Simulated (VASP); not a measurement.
# LaAs in VASP: how settings move the LDA relaxation

The LDA relaxation of LaAs built on the zincblende prototype is repeated with altered inputs. Which of them can be trusted? This is a trial cell built on a prototype, not taken from a measured structure, and it needn't be the compound's ground state.

Code: VASP 6.6.1. PAW datasets, plane waves. Simulation only: spin-unpolarised, and no claim that this is the phase found in nature.

### Step 1. Starting point

The cell comes from an earlier relaxation with PBE in another program.

The symmetry is F-43m (No. 216, cubic); a = 6.808 Å in the conventional setting, 39.45 Å³ an atom. Near La stand 4 As at 2.95 Å; near As stand 4 La at 2.95 Å.

Coordinates:

```xyz
2
Lattice="0.0000 3.4042 3.4042 3.4042 0.0000 3.4042 3.4042 3.4042 0.0000" Properties=species:S:1:pos:R:3 pbc="T T T"
La    0.0000    0.0000    0.0000
As    1.7021    1.7021    1.7021
```

The LDA run on sound settings gave: energy (σ→0) -12.8618 eV, final volume 37.012 Å³/atom.

### Step 2. Variant 1

Contents of INCAR:

```
ENCUT = 600.000000
EDIFFG = -5.00e-03
GGA = CA
PREC = Accurate
IBRION = 2
ISIF = 3
NBANDS = 15
NELM = 120
NSW = 40
LASPH = .TRUE.
LCHARG = .FALSE.
LWAVE = .FALSE.
LREAL = .FALSE.
EDIFF = 1e-08
ISMEAR = 1
SIGMA = 0.005
```

Contents of KPOINTS:

```
KPOINTS created by Atomic Simulation Environment
0
Gamma
6 6 6
0 0 0
```

Contents of POSCAR:

```
La As
 1.0000000000000000
     0.0000000000000000    3.4041788220137272    3.4041788220137272
     3.4041788220137272    0.0000000000000000    3.4041788220137272
     3.4041788220137272    3.4041788220137272   -0.0000000000000000
 La  As
   1   1
Cartesian
 -0.0000000000000000 -0.0000000000000000 -0.0000000000000000
  1.7020894110068634  1.7020894110068634  1.7020894110068634
```

Potentials: the recommended LDA PAW datasets, 16 valence electrons in the neutral cell.

Launch:

```sh
$ mpirun -np 1 vasp_std
```

Printed to the terminal (iteration lines stand in OSZICAR):

```text
POSCAR found type information on POSCAR LaAs
 POSCAR found :  2 types and       2 ions
 LDA part: xc-table for (Slater(with rela. corr.)+CA(PZ))
 , standard interpolation
 POSCAR, INCAR and KPOINTS ok, starting setup
 FFT: planning ... GRIDC
 FFT: planning ... GRID_SOFT
 FFT: planning ... GRID
 WAVECAR not read
 entering main loop
 curvature:   0.00 expect dE= 0.000E+00 dE for cont linesearch  0.000E+00
 search vector abs. value=  0.126E+00
 bond charge predicted
 trial-energy change:   -0.030566  1 .order   -0.027125   -0.126212    0.071962
 bond charge predicted
 curvature:  -0.32 expect dE=-0.357E-07 dE for cont linesearch -0.357E-07
 trial: gam=-0.00094 g(F)=  0.165E-49 g(S)=  0.112E-06 ort = 0.119E-03 (trialstep = 0.932E+00)
 search vector abs. value=  0.100E-09
 reached required accuracy - stopping structural energy minimisation
```

OSZICAR:

```text
N       E                     dE             d eps       ncg     rms          rms(c)
DAV:   1     0.145053628926E+03    0.14505E+03   -0.58936E+03   480   0.131E+03
DAV:   2     0.609734769158E+01   -0.13896E+03   -0.12576E+03   615   0.187E+02
DAV:   3    -0.125958651083E+02   -0.18693E+02   -0.18207E+02   632   0.115E+02
DAV:   4    -0.135966445140E+02   -0.10008E+01   -0.99590E+00   893   0.195E+01
DAV:   5    -0.136309754450E+02   -0.34331E-01   -0.34311E-01   624   0.369E+00    0.390E+00
DAV:   6    -0.129210665691E+02    0.70991E+00   -0.20835E+00   741   0.546E+00    0.212E+00
DAV:   7    -0.128276671741E+02    0.93399E-01   -0.28101E-01   872   0.256E+00    0.962E-01
DAV:   8    -0.128192408152E+02    0.84264E-02   -0.34495E-02   890   0.161E+00    0.239E-01
DAV:   9    -0.128190740611E+02    0.16675E-03   -0.10496E-02   936   0.946E-01    0.109E-01
DAV:  10    -0.128188306757E+02    0.24339E-03   -0.23693E-03   686   0.278E-01    0.568E-02
DAV:  11    -0.128188888496E+02   -0.58174E-04   -0.12735E-04   809   0.740E-02    0.104E-02
DAV:  12    -0.128188848151E+02    0.40344E-05   -0.29500E-05   856   0.541E-02    0.499E-03
DAV:  13    -0.128188855050E+02   -0.68984E-06   -0.22372E-06   690   0.104E-02    0.168E-03
DAV:  14    -0.128188854299E+02    0.75085E-07   -0.41534E-07   778   0.342E-03    0.359E-04
DAV:  15    -0.128188854324E+02   -0.25263E-08   -0.24545E-08   580   0.902E-04
   1 F= -.12818885E+02 E0= -.12818885E+02  d E =-.128189E+02
       N       E                     dE             d eps       ncg     rms          rms(c)
DAV:   1    -0.136129550342E+02   -0.79407E+00   -0.22025E+01   697   0.450E+01    0.415E+00
DAV:   2    -0.130220922757E+02    0.59086E+00   -0.16178E+00   762   0.152E+01    0.196E+00
DAV:   3    -0.128476493888E+02    0.17444E+00   -0.93040E-01   825   0.929E+00    0.617E-01
DAV:   4    -0.128474764622E+02    0.17293E-03   -0.10313E-01   814   0.319E+00    0.373E-01
DAV:   5    -0.128481260527E+02   -0.64959E-03   -0.40968E-03   832   0.626E-01    0.255E-01
DAV:   6    -0.128495384535E+02   -0.14124E-02   -0.44278E-03   938   0.446E-01    0.753E-02
DAV:   7    -0.128494516578E+02    0.86796E-04   -0.21206E-04   832   0.161E-01    0.198E-02
DAV:   8    -0.128494510819E+02    0.57593E-06   -0.38431E-05   896   0.534E-02    0.689E-03
DAV:   9    -0.128494517171E+02   -0.63522E-06   -0.19619E-06   750   0.111E-02    0.429E-03
DAV:  10    -0.128494515870E+02    0.13019E-06   -0.62951E-07   851   0.901E-03    0.112E-03
DAV:  11    -0.128494515564E+02    0.30533E-07   -0.10603E-07   814   0.327E-03    0.258E-04
DAV:  12    -0.128494515566E+02   -0.17349E-09   -0.39577E-09   443   0.681E-04
   2 F= -.12849452E+02 E0= -.12849452E+02  d E =-.305661E-01
       N       E                     dE             d eps       ncg     rms          rms(c)
DAV:   1    -0.129560511391E+02   -0.10660E+00   -0.24532E+00   669   0.141E+01    0.153E+00
DAV:   2    -0.128767724045E+02    0.79279E-01   -0.27369E-01   820   0.776E+00    0.558E-01
DAV:   3    -0.128621054188E+02    0.14667E-01   -0.46309E-02   848   0.193E+00    0.114E-01
DAV:   4    -0.128617950740E+02    0.31034E-03   -0.43309E-03   761   0.310E-01    0.949E-02
DAV:   5    -0.128618217257E+02   -0.26652E-04   -0.16807E-04   834   0.821E-02    0.683E-02
DAV:   6    -0.128618770241E+02   -0.55298E-04   -0.32579E-04   890   0.141E-01    0.122E-02
DAV:   7    -0.128618721765E+02    0.48475E-05   -0.15419E-05   756   0.283E-02    0.389E-03
DAV:   8    -0.128618719389E+02    0.23762E-06   -0.59450E-07   883   0.594E-03    0.969E-04
DAV:   9    -0.128618719264E+02    0.12565E-07   -0.13651E-07   850   0.180E-03    0.251E-04
DAV:  10    -0.128618719248E+02    0.15420E-08   -0.15760E-08   661   0.855E-04
   3 F= -.12861872E+02 E0= -.12861872E+02  d E =-.429865E-01
```

From OUTCAR:

```text
k-points           NKPTS =     16   k-points in BZ     NKDIM =     16   number of bands    NBANDS=     15

   NELECT =      16.0000    total number of electrons

   dimension x,y,z NGX =    40 NGY =   40 NGZ =   40
   dimension x,y,z NGXF=    80 NGYF=   80 NGZF=   80

  energy-cutoff  :      600.00
  volume of cell :       74.02
      direct lattice vectors                 reciprocal lattice vectors
     0.000000000  3.332579612  3.332579612    -0.150033925  0.150033925  0.150033925
     3.332579612  0.000000000  3.332579612     0.150033925 -0.150033925  0.150033925
     3.332579612  3.332579612  0.000000000     0.150033925  0.150033925 -0.150033925

 k-points in reciprocal lattice and weights: KPOINTS created by Atomic Simulation Env
   0.00000000  0.00000000  0.00000000       0.005
   0.16666667  0.00000000  0.00000000       0.037
   0.33333333  0.00000000  0.00000000       0.037
   0.50000000  0.00000000  0.00000000       0.019
   0.16666667  0.16666667  0.00000000       0.028
   0.33333333  0.16666667  0.00000000       0.111
   0.50000000  0.16666667  0.00000000       0.111
  -0.33333333  0.16666667  0.00000000       0.111
[... 8 more k-points ...]

 E-fermi :   3.5776

 k-point     1 :       0.0000    0.0000    0.0000
  band No.  band energies     occupation
      1     -28.3314      2.00000
      2     -12.0442      2.00000
      3     -12.0442      2.00000
      4     -12.0442      2.00000
      5      -5.6722      2.00000
      6       2.2135      2.00000
      7       2.2135      2.00000
      8       2.2135      2.00000
      9       4.9136      0.00000
     10       6.0868      0.00000
     11       6.0868      0.00000
     12       6.0868      0.00000
     13       6.2568      0.00000
     14       6.2568      0.00000
     15       6.2568      0.00000

 k-point     2 :       0.1667    0.0000    0.0000
  band No.  band energies     occupation
      1     -28.3274      2.00000
      2     -12.1359      2.00000
      3     -12.0542      2.00000
      4     -12.0542      2.00000
      5      -5.5136      2.00000
      6       2.0187      2.00000
      7       2.3304      2.00000
      8       2.3304      2.00000
      9       5.3848      0.00000
     10       5.9845      0.00000
     11       5.9845      0.00000
     12       6.0660      0.00000
     13       6.2065      0.00000
     14       6.2065      0.00000
     15       6.2933      0.00000

 k-point     3 :       0.3333    0.0000    0.0000
  band No.  band energies     occupation
      1     -28.3194      2.00000
      2     -12.3081      2.00000
      3     -12.0738      2.00000
      4     -12.0738      2.00000
      5      -5.2252      2.00000
      6       2.0418      2.00000
      7       2.5353      2.00000
      8       2.5353      2.00000
      9       5.7146      0.00000
     10       5.9205      0.00000
     11       5.9205      0.00000
     12       6.0349      0.00000
     13       6.2049      0.00000
     14       6.2049      0.00000
     15       6.2618      0.00000

[... the tables of k-points 4 to 16 left out ...]

  Total       -0.0012465     -0.0012465     -0.0012465      0.0000000      0.0000000      0.0000000
  in kB       -0.0269794     -0.0269794     -0.0269794      0.0000000      0.0000000      0.0000000
  external PRESSURE =      -0.0269794 kB  Pullay stress =       0.0000000 kB

 POSITION                                       TOTAL-FORCE (eV/Angst)
 -----------------------------------------------------------------------------------
      0.00000      0.00000      0.00000         0.000000     -0.000000     -0.000000
      1.66629      1.66629      1.66629        -0.000000      0.000000      0.000000
 -----------------------------------------------------------------------------------
    total drift:                               -0.000000     -0.000000     -0.000000

  FREE ENERGIE OF THE ION-ELECTRON SYSTEM (eV)
  ---------------------------------------------------
  free  energy   TOTEN  =       -12.8618719248 eV

  energy  without entropy=      -12.8618719248  energy(sigma->0) =      -12.86187192
```

CONTCAR

```
La As
   1.00000000000000
     0.0000000000000000    3.3325796121659956    3.3325796121659956
     3.3325796121659956    0.0000000000000000    3.3325796121659956
     3.3325796121659956    3.3325796121659956    0.0000000000000000
  La              As
     1     1
Direct
     0.0000000000000000    0.0000000000000000    0.0000000000000000
     0.2500000000000000    0.2500000000000000    0.2500000000000000

  0.00000000E+00  0.00000000E+00  0.00000000E+00
  0.00000000E+00  0.00000000E+00  0.00000000E+00
```

Run time: 93 s. Hardware: 1 MPI rank of Intel Xeon Platinum 8488C, shared host; peak memory 0.23 GiB.

The steps:

| step | energy change (meV/atom) | largest force (eV/Å) | pressure (GPa) | volume (Å³/atom) |
| --- | --- | --- | --- | --- |
| 1 | 0.0 | 0.0000 | -2.68 | 39.449 |
| 2 | -15.3 | 0.0000 | 1.69 | 35.798 |
| 3 | -21.5 | 0.0000 | 0.00 | 37.012 |

Changed: EDIFF = 1e-08, ISMEAR = 1, SIGMA = 0.005. The run ends normally. Against the reference the energy moves by -0.1 meV/atom.

### Step 3. Variant 2

Contents of INCAR:

```
ENCUT = 600.000000
SIGMA = 0.020000
EDIFF = 1.00e-07
EDIFFG = -5.00e-03
GGA = CA
PREC = Accurate
IBRION = 2
ISIF = 3
ISMEAR = -1
NELM = 120
NSW = 40
LASPH = .TRUE.
LCHARG = .FALSE.
LWAVE = .FALSE.
LREAL = .FALSE.
ISYM = -1
NBANDS = 48
```

Contents of KPOINTS:

```
KPOINTS created by Atomic Simulation Environment
0
Gamma
4 4 4
0 0 0
```

Contents of POSCAR:

```
La As
 1.0000000000000000
     0.0000000000000000    3.4041788220137272    3.4041788220137272
     3.4041788220137272    0.0000000000000000    3.4041788220137272
     3.4041788220137272    3.4041788220137272   -0.0000000000000000
 La  As
   1   1
Cartesian
 -0.0000000000000000 -0.0000000000000000 -0.0000000000000000
  1.7020894110068634  1.7020894110068634  1.7020894110068634
```

Launch:

```sh
$ mpirun -np 1 vasp_std
```

Printed to the terminal (iteration lines stand in OSZICAR):

```text
POSCAR found type information on POSCAR LaAs
 POSCAR found :  2 types and       2 ions
 LDA part: xc-table for (Slater(with rela. corr.)+CA(PZ))
 , standard interpolation
 POSCAR, INCAR and KPOINTS ok, starting setup
 FFT: planning ... GRIDC
 FFT: planning ... GRID_SOFT
 FFT: planning ... GRID
 WAVECAR not read
 entering main loop
 curvature:   0.00 expect dE= 0.000E+00 dE for cont linesearch  0.000E+00
 search vector abs. value=  0.131E+00
 bond charge predicted
 trial-energy change:   -0.032726  1 .order   -0.028959   -0.130968    0.073051
 bond charge predicted
 curvature:  -0.32 expect dE=-0.422E-07 dE for cont linesearch -0.422E-07
 trial: gam=-0.00100 g(F)=  0.297E-13 g(S)=  0.132E-06 ort = 0.132E-03 (trialstep = 0.933E+00)
 search vector abs. value=  0.100E-09
 reached required accuracy - stopping structural energy minimisation
```

OSZICAR:

```text
N       E                     dE             d eps       ncg     rms          rms(c)
DAV:   1     0.106971371388E+03    0.10697E+03   -0.49843E+03  8792   0.428E+02
DAV:   2    -0.299102060173E+01   -0.10996E+03   -0.93925E+02  7392   0.104E+02
DAV:   3    -0.131072885461E+02   -0.10116E+02   -0.95234E+01  7160   0.292E+01
DAV:   4    -0.136216343130E+02   -0.51435E+00   -0.50617E+00  8448   0.609E+00
DAV:   5    -0.136340308996E+02   -0.12397E-01   -0.12376E-01  8792   0.892E-01    0.389E+00
DAV:   6    -0.129282626554E+02    0.70577E+00   -0.53359E-02  8896   0.164E+00    0.203E+00
DAV:   7    -0.128312425465E+02    0.97020E-01   -0.69198E-02  9568   0.912E-01    0.995E-01
DAV:   8    -0.128225223873E+02    0.87202E-02   -0.74853E-03  9784   0.283E-01    0.323E-01
DAV:   9    -0.128219908687E+02    0.53152E-03   -0.12432E-03  9280   0.177E-01    0.105E-01
DAV:  10    -0.128220620289E+02   -0.71160E-04   -0.10725E-04  8216   0.252E-02    0.471E-02
DAV:  11    -0.128220936353E+02   -0.31606E-04   -0.12176E-05  8376   0.118E-02    0.605E-03
DAV:  12    -0.128220943598E+02   -0.72453E-06   -0.56914E-07  9848   0.333E-03    0.265E-03
DAV:  13    -0.128220944538E+02   -0.94045E-07   -0.57189E-08  7056   0.866E-04
   1 F= -.12822094E+02 E0= -.12822094E+02  d E =-.128221E+02
       N       E                     dE             d eps       ncg     rms          rms(c)
DAV:   1    -0.137450114458E+02   -0.92292E+00   -0.11433E+01  9168   0.143E+01    0.438E+00
DAV:   2    -0.130077932137E+02    0.73722E+00   -0.55090E-01  8832   0.366E+00    0.200E+00
DAV:   3    -0.128535787586E+02    0.15421E+00   -0.45919E-01 10680   0.270E+00    0.811E-01
DAV:   4    -0.128518965387E+02    0.16822E-02   -0.31494E-02  8832   0.715E-01    0.526E-01
DAV:   5    -0.128544521246E+02   -0.25556E-02   -0.15700E-03 10744   0.123E-01    0.334E-01
DAV:   6    -0.128548128914E+02   -0.36077E-03   -0.89263E-04  9184   0.229E-01    0.479E-02
DAV:   7    -0.128548231441E+02   -0.10253E-04   -0.21024E-04  9192   0.325E-02    0.311E-02
DAV:   8    -0.128548208295E+02    0.23146E-05   -0.15763E-05  9392   0.201E-02    0.118E-02
DAV:   9    -0.128548207453E+02    0.84221E-07   -0.47099E-06  8448   0.101E-02    0.530E-03
DAV:  10    -0.128548208239E+02   -0.78637E-07   -0.42174E-07  9408   0.430E-03
   2 F= -.12854821E+02 E0= -.12854821E+02  d E =-.327264E-01
       N       E                     dE             d eps       ncg     rms          rms(c)
DAV:   1    -0.129774678198E+02   -0.12265E+00   -0.12413E+00  9064   0.440E+00    0.169E+00
DAV:   2    -0.128781549576E+02    0.99313E-01   -0.96779E-02  9144   0.221E+00    0.526E-01
DAV:   3    -0.128670555264E+02    0.11099E-01   -0.23199E-02  9784   0.435E-01    0.176E-01
DAV:   4    -0.128669331280E+02    0.12240E-03   -0.21279E-03  8728   0.105E-01    0.128E-01
DAV:   5    -0.128671171627E+02   -0.18403E-03   -0.78932E-04 10064   0.555E-02    0.498E-02
DAV:   6    -0.128671504845E+02   -0.33322E-04   -0.65366E-05  9872   0.287E-02    0.132E-02
DAV:   7    -0.128671400848E+02    0.10400E-04   -0.55522E-06  8928   0.109E-02    0.549E-03
DAV:   8    -0.128671401429E+02   -0.58062E-07   -0.28059E-06  7520   0.336E-03    0.165E-03
DAV:   9    -0.128671401793E+02   -0.36387E-07   -0.14816E-07  7936   0.127E-03
   3 F= -.12867140E+02 E0= -.12867140E+02  d E =-.450457E-01
```

Parts of OUTCAR:

```text
k-points           NKPTS =     64   k-points in BZ     NKDIM =     64   number of bands    NBANDS=     48

   NELECT =      16.0000    total number of electrons

   dimension x,y,z NGX =    40 NGY =   40 NGZ =   40
   dimension x,y,z NGXF=    80 NGYF=   80 NGZF=   80

  energy-cutoff  :      600.00
  volume of cell :       73.89
      direct lattice vectors                 reciprocal lattice vectors
    -0.000000091  3.330544703  3.330544586    -0.150125594  0.150125592  0.150125596
     3.330544548 -0.000000049  3.330544545     0.150125599 -0.150125590  0.150125600
     3.330544576  3.330544693 -0.000000080     0.150125596  0.150125593 -0.150125594

 k-points in reciprocal lattice and weights: KPOINTS created by Atomic Simulation Env
   0.00000000  0.00000000  0.00000000       0.016
   0.25000000  0.00000000  0.00000000       0.016
   0.50000000  0.00000000  0.00000000       0.016
  -0.25000000  0.00000000  0.00000000       0.016
   0.00000000  0.25000000  0.00000000       0.016
   0.25000000  0.25000000  0.00000000       0.016
   0.50000000  0.25000000  0.00000000       0.016
  -0.25000000  0.25000000  0.00000000       0.016
[... 56 more k-points ...]

 E-fermi :   4.1221

 k-point     1 :       0.0000    0.0000    0.0000
  band No.  band energies     occupation
      1     -28.3108      2.00000
      2     -12.0240      2.00000
      3     -12.0240      2.00000
      4     -12.0240      2.00000
      5      -5.6654      2.00000
      6       2.2222      2.00000
      7       2.2222      2.00000
      8       2.2222      2.00000
      9       4.9287      0.00000
     10       6.1052      0.00000
     11       6.1052      0.00000
     12       6.1052      0.00000
     13       6.2760      0.00000
     14       6.2760      0.00000
     15       6.2760      0.00000
     16       6.4376      0.00000
     17       6.4376      0.00000
     18       7.0871      0.00000
     19      10.4042      0.00000
     20      10.4042      0.00000
     21      10.4042      0.00000
     22      13.1903      0.00000
     23      13.1903      0.00000
     24      13.1903      0.00000
     25      13.7584      0.00000
     26      16.7893      0.00000
     27      16.7893      0.00000
     28      16.7893      0.00000
     29      18.2615      0.00000
     30      18.2615      0.00000
     31      20.0174      0.00000
     32      23.6105      0.00000
     33      23.6105      0.00000
     34      23.6105      0.00000
     35      26.2124      0.00000
     36      26.2124      0.00000
     37      26.2124      0.00000
     38      27.2837      0.00000
     39      27.2837      0.00000
     40      27.2837      0.00000
     41      28.5378      0.00000
     42      28.5378      0.00000
     43      31.8514      0.00000
     44      31.8514      0.00000
     45      31.9204      0.00000
     46      32.0751      0.00000
     47      32.0751      0.00000
     48      32.0751      0.00000

[... the tables of k-points 2 to 64 left out ...]

  Total       -0.0013515     -0.0013514     -0.0013504     -0.0000001      0.0000002      0.0000003
  in kB       -0.0293051     -0.0293029     -0.0292809     -0.0000023      0.0000037      0.0000069
  external PRESSURE =      -0.0292963 kB  Pullay stress =       0.0000000 kB

 POSITION                                       TOTAL-FORCE (eV/Angst)
 -----------------------------------------------------------------------------------
      3.33054      3.33054      6.66109        -0.000000     -0.000000     -0.000000
      1.66527      1.66527      1.66527         0.000000      0.000000      0.000000
 -----------------------------------------------------------------------------------
    total drift:                                0.000000      0.000000      0.000000

  FREE ENERGIE OF THE ION-ELECTRON SYSTEM (eV)
  ---------------------------------------------------
  free  energy   TOTEN  =       -12.8671401793 eV

  energy  without entropy=      -12.8671401793  energy(sigma->0) =      -12.86714018
```

CONTCAR

```
La As
   1.00000000000000
    -0.0000000913776070    3.3305447028039907    3.3305445858758427
     3.3305445483303866   -0.0000000493258704    3.3305445447391562
     3.3305445760206354    3.3305446926330520   -0.0000000803926187
  La              As
     1     1
Direct
     0.9999999997483111    0.9999999988683617    0.0000000013917869
     0.2500000002516889    0.2500000011316383    0.2499999986082131

  0.00000000E+00  0.00000000E+00  0.00000000E+00
  0.00000000E+00  0.00000000E+00  0.00000000E+00
```

Wall time 15 min (1 MPI rank of Intel Xeon Platinum 8488C, shared host); peak memory 0.38 GiB.

The steps:

```
step  energy change (meV/atom)  largest force (eV/Å)  pressure (GPa)  volume (Å³/atom)
   1                       0.0                0.0000           -2.73            39.449
   2                     -16.4                0.0000            1.68            35.732
   3                     -22.5                0.0000            0.00            36.944
```

Changed: ISYM = -1, NBANDS = 48, mesh 4×4×4. The run ends normally. Against the reference the energy moves by -2.7 meV/atom; the final volume goes from 37.01 to 36.94 Å³/atom.

[end of part 1 of 3]
